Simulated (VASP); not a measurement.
These are modified Becke-Johnson potential (mBJ), VASP's PBE PAW potentials (set 64) (plane waves; VASP) values and carry that method's errors.

Input for VASP

**POSCAR**
```
C16
1.0
  0.0000000000   3.5715941970   3.5715941970
  3.5715941970   0.0000000000   3.5715941970
  3.5715941970   3.5715941970   0.0000000000
C
16
Cartesian
  0.0000000000   0.0000000000   0.0000000000
  0.8928985493   0.8928985493   0.8928985493
  1.7857970985   1.7857970985   0.0000000000
  2.6786956478   2.6786956478   0.8928985493
  1.7857970985   0.0000000000   1.7857970985
  2.6786956478   0.8928985493   2.6786956478
  3.5715941970   1.7857970985   1.7857970985
  4.4644927463   2.6786956478   2.6786956478
  0.0000000000   1.7857970985   1.7857970985
  0.8928985493   2.6786956478   2.6786956478
  1.7857970985   3.5715941970   1.7857970985
  2.6786956478   4.4644927463   2.6786956478
  1.7857970985   1.7857970985   3.5715941970
  2.6786956478   2.6786956478   4.4644927463
  3.5715941970   3.5715941970   3.5715941970
  4.4644927463   4.4644927463   4.4644927463
```

### KPOINTS
```
Automatic mesh
0
gamma
  4 4 4
```

**INCAR**
```
EDIFF  =  1E-6
ENCUT  =  500   # plane-wave cut-off (eV)
LMIXTAU  =  T
SYSTEM  =  C16
PREC  =  Accurate
SIGMA  =  0.05   # width (eV)
ISIF  =  0
LWAVE  =  F
NELM  =  200   # most electronic steps
METAGGA  =  MBJ
LREAL  =  Auto   # projection in real space or not
LASPH  =  T
LCHARG  =  F
ISMEAR  =  0
ALGO  =  Normal   # blocked Davidson
```

POTCAR, in this order: C (PBE.64 set). Program: vasp_std. Read from the step before: WAVECAR.

Output

**OSZICAR**
```
       N       E                     dE             d eps       ncg     rms          rms(c)
DAV:   1    -0.185538349848E+02   -0.18554E+02   -0.75566E+00   656   0.185E+01    0.223E+00
DAV:   2    -0.208921780166E+02   -0.23383E+01   -0.18804E+01   656   0.296E+01    0.809E+00
DAV:   3    -0.220843015843E+02   -0.11921E+01   -0.36621E-01   763   0.335E+00    0.914E+00
DAV:   4    -0.170166445305E+02    0.50677E+01   -0.62264E-01   657   0.493E+00    0.558E+00
DAV:   5    -0.143032641772E+02    0.27134E+01   -0.18691E-01   662   0.241E+00    0.268E+00
DAV:   6    -0.123484457935E+02    0.19548E+01   -0.14049E-01   659   0.238E+00    0.612E-01
DAV:   7    -0.112334152348E+02    0.11150E+01   -0.21996E-02   698   0.853E-01    0.252E-01
DAV:   8    -0.106913742628E+02    0.54204E+00   -0.17465E-02   669   0.848E-01    0.183E-01
DAV:   9    -0.108840675872E+02   -0.19269E+00   -0.14553E-02   680   0.752E-01    0.337E-01
DAV:  10    -0.107792766219E+02    0.10479E+00   -0.67889E-04   744   0.185E-01    0.267E-01
DAV:  11    -0.107335621391E+02    0.45714E-01   -0.10419E-03   695   0.157E-01    0.812E-02
DAV:  12    -0.106889819786E+02    0.44580E-01   -0.20913E-04   724   0.967E-02    0.330E-02
DAV:  13    -0.106910557705E+02   -0.20738E-02   -0.13934E-05   754   0.263E-02    0.249E-02
DAV:  14    -0.106866846061E+02    0.43712E-02   -0.14048E-06   497   0.909E-03    0.201E-02
DAV:  15    -0.107033522136E+02   -0.16668E-01   -0.41331E-06   679   0.131E-02    0.302E-04
DAV:  16    -0.107025630077E+02    0.78921E-03   -0.79148E-07   437   0.605E-03    0.129E-03
DAV:  17    -0.107051076899E+02   -0.25447E-02   -0.11729E-07   433   0.232E-03    0.190E-04
DAV:  18    -0.107052576139E+02   -0.14992E-03   -0.76644E-08   425   0.189E-03    0.238E-04
DAV:  19    -0.107059034084E+02   -0.64579E-03   -0.64868E-09   433   0.494E-04    0.402E-04
DAV:  20    -0.107057287379E+02    0.17467E-03   -0.74001E-09   433   0.581E-04    0.135E-04
DAV:  21    -0.107058292125E+02   -0.10047E-03   -0.56024E-10   433   0.156E-04    0.204E-04
DAV:  22    -0.107057377358E+02    0.91477E-04   -0.35365E-10   430   0.120E-04    0.618E-05
DAV:  23    -0.107057291749E+02    0.85609E-05   -0.11300E-10   430   0.610E-05    0.737E-05
DAV:  24    -0.107056808588E+02    0.48316E-04    0.89093E-12   406   0.191E-05    0.178E-05
DAV:  25    -0.107056609964E+02    0.19862E-04   -0.45256E-11   406   0.498E-05    0.138E-05
DAV:  26    -0.107056479725E+02    0.13024E-04    0.87915E-12   406   0.189E-05    0.502E-06
DAV:  27    -0.107056450388E+02    0.29337E-05   -0.15601E-12   403   0.185E-05    0.604E-06
DAV:  28    -0.107056409644E+02    0.40744E-05    0.50941E-12   387   0.510E-06    0.362E-06
DAV:  29    -0.107056376845E+02    0.32799E-05    0.22330E-11   379   0.374E-06    0.105E-06
DAV:  30    -0.107056359571E+02    0.17274E-05   -0.34987E-11   379   0.219E-06    0.294E-07
DAV:  31    -0.107056351170E+02    0.84016E-06   -0.14337E-12   379   0.154E-06
   1 F= -.10705635E+02 E0= -.10705635E+02  d E =-.681324E-11
```

File OUTCAR:
```
------------------------ aborting loop because EDIFF is reached ----------------------------------------
  volume of cell :       91.12
      direct lattice vectors                 reciprocal lattice vectors
     0.000000000  3.571594197  3.571594197    -0.139993508  0.139993508  0.139993508
     3.571594197  0.000000000  3.571594197     0.139993508 -0.139993508  0.139993508
     3.571594197  3.571594197  0.000000000     0.139993508  0.139993508 -0.139993508
 POSITION                                       TOTAL-FORCE (eV/Angst)
 -----------------------------------------------------------------------------------
      0.00000      0.00000      0.00000         0.000000      0.000000      0.000000
      0.89290      0.89290      0.89290        -0.000000     -0.000000     -0.000000
      1.78580      1.78580      0.00000         0.000000      0.000000      0.000000
      2.67870      2.67870      0.89290        -0.000000     -0.000000     -0.000000
      1.78580      0.00000      1.78580         0.000000      0.000000      0.000000
      2.67870      0.89290      2.67870        -0.000000     -0.000000     -0.000000
      3.57159      1.78580      1.78580         0.000000      0.000000      0.000000
      4.46449      2.67870      2.67870        -0.000000     -0.000000     -0.000000
      0.00000      1.78580      1.78580         0.000000      0.000000      0.000000
      0.89290      2.67870      2.67870        -0.000000     -0.000000     -0.000000
      1.78580      3.57159      1.78580         0.000000      0.000000      0.000000
      2.67870      4.46449      2.67870        -0.000000     -0.000000     -0.000000
      1.78580      1.78580      3.57159         0.000000      0.000000      0.000000
      2.67870      2.67870      4.46449        -0.000000     -0.000000     -0.000000
      3.57159      3.57159      3.57159         0.000000      0.000000      0.000000
      4.46449      4.46449      4.46449        -0.000000     -0.000000     -0.000000
 -----------------------------------------------------------------------------------
    total drift:                                0.000000     -0.000000      0.000000
  FREE ENERGIE OF THE ION-ELECTRON SYSTEM (eV)
  ---------------------------------------------------
  free  energy   TOTEN  =       -10.7056351170 eV

  energy  without entropy=      -10.7056351170  energy(sigma->0) =      -10.70563512

     CMBJ =    1.0000

     CMBJA=   -0.0120

     CMBJB=    1.0230

     CMBJE=    0.5000

    CMBJ =    1.2748
```
(Selected blocks of OUTCAR.)

### OUTCAR
```
 val. band max:        9.3927875866   @ k =   0.0000   0.0000   0.0000

 cond. band min:      14.3350004432   @ k =   0.2500   0.2500   0.0000


 Fermi energy:         9.6112124753

 k-point     1 :       0.0000    0.0000    0.0000
  band No.  band energies     occupation
      1     -12.2795      2.00000
      2      -6.7168      2.00000
      3      -6.7168      2.00000
      4      -6.7168      2.00000
      5      -6.7168      2.00000
      6      -3.7345      2.00000
      7      -3.7345      2.00000
      8      -3.7345      2.00000
      9      -3.7345      2.00000
     10      -3.5881      2.00000
     11      -3.5881      2.00000
     12      -3.5881      2.00000
     13      -3.5881      2.00000
     14      -3.5881      2.00000
     15      -3.5881      2.00000
     16       3.2915      2.00000
     17       3.2915      2.00000
     18       3.2915      2.00000
     19       3.2915      2.00000
     20       3.2915      2.00000
     21       3.2915      2.00000
     22       6.6955      2.00000
     23       6.6955      2.00000
     24       6.6955      2.00000
     25       6.6955      2.00000
     26       6.6955      2.00000
     27       6.6955      2.00000
     28       6.6955      2.00000
     29       6.6955      2.00000
     30       9.3928      2.00000
     31       9.3928      2.00000
     32       9.3928      2.00000
     33      14.9783      0.00000
     34      14.9783      0.00000
     35      14.9783      0.00000
     36      14.9783      0.00000
     37      14.9783      0.00000
     38      14.9783      0.00000
     39      16.0035      0.00000
     40      16.0035      0.00000
     41      16.0035      0.00000

 k-point     2 :       0.2500    0.0000    0.0000
  band No.  band energies     occupation
      1     -11.8475      2.00000
      2      -8.5341      2.00000
      3      -6.6992      2.00000
      4      -6.6992      2.00000
      5      -6.6992      2.00000
      6      -5.2932      2.00000
      7      -5.2932      2.00000
...
```

mBJ is a potential without an energy functional, so only the levels count.

The cell is a supercell. The cell's shape comes from a PBE relaxation.
